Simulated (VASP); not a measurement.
Here is the system:

```xyz
3
Lattice="0.0000 2.1797 2.1797 2.1797 0.0000 2.1797 2.1797 2.1797 0.0000" Properties=species:S:1:pos:R:3 pbc="T T T"
Be     1.0898     1.0898     1.0898
Be     3.2695     3.2695     3.2695
C      4.3594     4.3594     4.3594
```

The numbers are results of AM05 GGA, VASP's PBE PAW potentials (set 64) (plane waves; VASP), not measurements. Numerical set-up: 520 eV cut-off, 9×9×9 Γ-centred mesh, Gaussian smearing of 0.050 eV, potentials Be C.

Question: Give the stress tensor in GPa (positive for a compressed cell).

Answer: 
```
-5.95   0.00   0.00
 0.00  -5.95   0.00
 0.00   0.00  -5.95
```
The pressure is its mean diagonal, -5.95 GPa.

The compound is Be2C in the antifluorite structure. This cell is one point of a volume scan, at 1.03 of the reference volume.
